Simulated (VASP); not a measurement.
Data:

```xyz
72
Lattice="9.3112 0.0000 0.0000 0.0000 9.3112 0.0000 0.0000 0.0000 8.9060" Properties=species:S:1:pos:R:3 pbc="T T T"
Ti     0.0000     0.0000     0.0000
Ti     2.3278     2.3278     1.4843
Ti     0.0000     0.0000     2.9687
Ti     2.3278     2.3278     4.4530
Ti     0.0000     0.0000     5.9374
Ti     2.3278     2.3278     7.4217
Ti     0.0000     4.6556     0.0000
Ti     2.3278     6.9834     1.4843
Ti     0.0000     4.6556     2.9687
Ti     2.2890     6.9463     4.4370
Ti     0.0000     4.6556     5.9374
Ti     2.3278     6.9834     7.4217
Ti     4.6556     0.0000     0.0000
Ti     6.9834     2.3278     1.4843
Ti     4.6556     0.0000     2.9687
Ti     6.9834     2.3278     4.4530
Ti     4.6556     0.0000     5.9374
Ti     6.9834     2.3278     7.4217
Ti     4.6556     4.6556     0.0000
Ti     6.9834     6.9834     1.4843
Ti     4.7032     4.6532     2.9844
Ti     6.9834     6.9834     4.4530
Ti     4.6844     4.6750     5.8996
Ti     6.9834     6.9834     7.4217
O      1.4200     1.4200     0.0000
O      3.7478     0.9078     1.4843
O      0.9078     3.7478     1.4843
O      3.2357     3.2357     0.0000
O      1.4200     1.4200     2.9687
O      3.7478     0.9078     4.4530
O      0.9078     3.7478     4.4530
O      3.2497     3.1883     2.9471
O      1.4200     1.4200     5.9374
O      3.7478     0.9078     7.4217
O      0.9078     3.7478     7.4217
O      3.1861     3.2663     5.9377
O      1.4200     6.0756     0.0000
O      3.7713     5.6100     1.4875
O      0.9078     8.4034     1.4843
O      3.2357     7.8913     0.0000
O      1.3823     6.0962     2.9773
O      0.9078     8.4034     4.4530
O      3.2044     7.9143     3.0153
O      1.4351     6.0752     5.8970
O      3.6986     5.5666     7.4221
O      0.9078     8.4034     7.4217
O      3.2360     7.8670     5.9287
O      6.0756     1.4200     0.0000
O      8.4034     0.9078     1.4843
O      5.5635     3.7478     1.4843
O      7.8913     3.2357     0.0000
O      6.0756     1.4200     2.9687
O      8.4034     0.9078     4.4530
O      5.6112     3.7396     4.4926
O      7.8913     3.2357     2.9687
O      6.0756     1.4200     5.9374
O      8.4034     0.9078     7.4217
O      5.5635     3.7478     7.4217
O      7.8913     3.2357     5.9374
O      6.0756     6.0756     0.0000
O      8.4034     5.5635     1.4843
O      5.5635     8.4034     1.4843
O      7.8913     7.8913     0.0000
O      6.0727     6.0818     2.9266
O      8.4034     5.5635     4.4530
O      5.5635     8.4034     4.4530
O      7.8913     7.8913     2.9687
O      6.0460     6.0664     5.9634
O      8.4034     5.5635     7.4217
O      5.5635     8.4034     7.4217
O      7.8913     7.8913     5.9374
F      3.7265     5.5670     4.4840
```

Level of theory: PBE GGA, VASP's PBE PAW potentials (set 64) (plane waves; VASP). Numerical set-up: PREC = Normal, LREAL = Auto, ISYM = 0, EDIFF = 1E-5, 400 eV cut-off, 1×1×1 Γ-centred mesh, Gaussian smearing of 0.050 eV, potentials Ti O F. Starting moments (MAGMOM): 72*0.0139. The cell's moment is fixed (NUPDOWN = 1).

At this cut-off the stress carries a Pulay error, which pulls relaxed volumes low. The supercell is sampled at Γ alone, which is coarse: total energies, pressure and levels can be off, energies of defects by several tenths of an eV.

Q: The ions are relaxed. Give the cell that the relaxation ends in.

A: 
```xyz
72
Lattice="9.3112 0.0000 0.0000 0.0000 9.3112 0.0000 0.0000 0.0000 8.9060" Properties=species:S:1:pos:R:3 pbc="T T T"
Ti     0.0676     9.2554     8.9057
Ti     2.3319     2.3282     1.4839
Ti     9.2807     0.0465     2.9481
Ti     2.3424     2.3377     4.4519
Ti     9.2777     0.0507     5.9570
Ti     2.3341     2.3263     7.4199
Ti     0.0197     4.6726     8.9031
Ti     2.3343     6.9794     1.5004
Ti     9.2977     4.6405     2.9673
Ti     2.1986     7.0913     4.4496
Ti     9.2964     4.6364     5.9340
Ti     2.3288     6.9804     7.3975
Ti     4.6415     9.2942     8.9040
Ti     7.0257     2.2890     1.4663
Ti     4.6565     9.3100     2.9666
Ti     6.9701     2.3158     4.4508
Ti     4.6562     9.3076     5.9339
Ti     7.0213     2.2879     7.4364
Ti     4.5931     4.7257     0.0006
Ti     6.9901     6.9840     1.4832
Ti     4.7538     4.5735     2.8860
Ti     6.9889     6.9838     4.4523
Ti     4.7522     4.5763     6.0225
Ti     6.9912     6.9839     7.4217
O      1.4109     1.4166     0.0011
O      3.7368     0.9111     1.4852
O      0.9055     3.7463     1.4866
O      3.2381     3.2465     8.9060
O      1.4086     1.4192     2.9693
O      3.7359     0.9112     4.4535
O      0.8980     3.7434     4.4550
O      3.2408     3.2557     2.9770
O      1.4076     1.4191     5.9386
O      3.7363     0.9105     7.4234
O      0.9069     3.7483     7.4211
O      3.2429     3.2530     5.9320
O      1.4305     6.0659     8.9055
O      3.7460     5.5603     1.5140
O      0.9168     8.3925     1.5009
O      3.2448     7.8796     0.0011
O      1.4254     6.0693     2.9783
O      0.8880     8.4177     4.4540
O      3.2408     7.8817     2.9811
O      1.4261     6.0695     5.9286
O      3.7483     5.5633     7.3940
O      0.9163     8.3929     7.4053
O      3.2390     7.8847     5.9249
O      6.0693     1.4199     0.0012
O      8.3999     0.9086     1.4703
O      5.5728     3.7394     1.4603
O      7.8922     3.2398     8.9060
O      6.0628     1.4283     2.9644
O      8.3836     0.9225     4.4526
O      5.5487     3.7552     4.4543
O      7.8817     3.2449     2.9696
O      6.0637     1.4271     5.9428
O      8.3992     0.9090     7.4376
O      5.5735     3.7406     7.4472
O      7.8813     3.2451     5.9390
O      6.0608     6.0731     0.0011
O      8.3990     5.5724     1.4856
O      5.5623     8.4031     1.4871
O      7.8931     7.8979     0.0011
O      6.0548     6.0665     2.9785
O      8.4002     5.5749     4.4539
O      5.5689     8.4144     4.4537
O      7.8901     7.8995     2.9678
O      6.0558     6.0671     5.9293
O      8.3979     5.5725     7.4235
O      5.5626     8.4039     7.4212
O      7.8893     7.9007     5.9395
F      3.7292     5.5787     4.4551
``` The cell ends with 1.00 μB, on the first 30 sites 0.10 0.05 0.09 0.05 0.09 0.05 0.02 0.04 0.02 0.03 0.02 0.04 0.02 0.04 0.02 0.04 0.02 0.04 0.09 0.05 0.06 0.04 0.06 0.05 -0.01 0.00 0.00 0.00 0.00 0.00 μB.

Q: How much energy does the relaxation gain?

A: The energy (σ→0) changes by -15.0 meV/atom, in 20 ionic steps.

```json
[
 {"step": "1", "E(σ→0) (eV)": "-630.3839", "max force (eV/Å)": "4.169", "pressure (GPa)": "-4.49", "volume (Å³)": "772.15"},
 {"step": "2", "E(σ→0) (eV)": "-630.9130", "max force (eV/Å)": "3.363", "pressure (GPa)": "-4.08", "volume (Å³)": "772.15"},
 {"step": "3", "E(σ→0) (eV)": "-631.1993", "max force (eV/Å)": "0.983", "pressure (GPa)": "-4.48", "volume (Å³)": "772.15"},
 {"step": "4", "E(σ→0) (eV)": "-631.3789", "max force (eV/Å)": "0.453", "pressure (GPa)": "-4.57", "volume (Å³)": "772.15"},
 {"step": "5", "E(σ→0) (eV)": "-631.3791", "max force (eV/Å)": "0.450", "pressure (GPa)": "-4.57", "volume (Å³)": "772.15"},
 {"step": "6", "E(σ→0) (eV)": "-631.4229", "max force (eV/Å)": "0.384", "pressure (GPa)": "-4.56", "volume (Å³)": "772.15"},
 {"step": "7", "E(σ→0) (eV)": "-631.4248", "max force (eV/Å)": "0.358", "pressure (GPa)": "-4.57", "volume (Å³)": "772.15"},
 {"step": "8", "E(σ→0) (eV)": "-631.4451", "max force (eV/Å)": "0.185", "pressure (GPa)": "-4.51", "volume (Å³)": "772.15"},
 {"step": "9", "E(σ→0) (eV)": "-631.4463", "max force (eV/Å)": "0.152", "pressure (GPa)": "-4.48", "volume (Å³)": "772.15"},
 {"step": "10", "E(σ→0) (eV)": "-631.4531", "max force (eV/Å)": "0.121", "pressure (GPa)": "-4.51", "volume (Å³)": "772.15"},
 {"step": "11", "E(σ→0) (eV)": "-631.4532", "max force (eV/Å)": "0.102", "pressure (GPa)": "-4.50", "volume (Å³)": "772.15"},
 {"step": "12", "E(σ→0) (eV)": "-631.4581", "max force (eV/Å)": "0.081", "pressure (GPa)": "-4.52", "volume (Å³)": "772.15"},
 {"step": "13", "E(σ→0) (eV)": "-631.4585", "max force (eV/Å)": "0.108", "pressure (GPa)": "-4.52", "volume (Å³)": "772.15"},
 {"step": "14", "E(σ→0) (eV)": "-631.4610", "max force (eV/Å)": "0.072", "pressure (GPa)": "-4.54", "volume (Å³)": "772.15"},
 {"step": "15", "E(σ→0) (eV)": "-631.4610", "max force (eV/Å)": "0.063", "pressure (GPa)": "-4.54", "volume (Å³)": "772.15"},
 {"step": "16", "E(σ→0) (eV)": "-631.4627", "max force (eV/Å)": "0.056", "pressure (GPa)": "-4.54", "volume (Å³)": "772.15"},
 {"step": "17", "E(σ→0) (eV)": "-631.4629", "max force (eV/Å)": "0.079", "pressure (GPa)": "-4.53", "volume (Å³)": "772.15"},
 {"step": "18", "E(σ→0) (eV)": "-631.4642", "max force (eV/Å)": "0.042", "pressure (GPa)": "-4.51", "volume (Å³)": "772.15"},
 {"step": "19", "E(σ→0) (eV)": "-631.4644", "max force (eV/Å)": "0.052", "pressure (GPa)": "-4.50", "volume (Å³)": "772.15"},
 {"step": "20", "E(σ→0) (eV)": "-631.4654", "max force (eV/Å)": "0.029", "pressure (GPa)": "-4.50", "volume (Å³)": "772.15"}
]
```

The cell is a supercell with a defect, built from TiO2 (rutile): F_O.
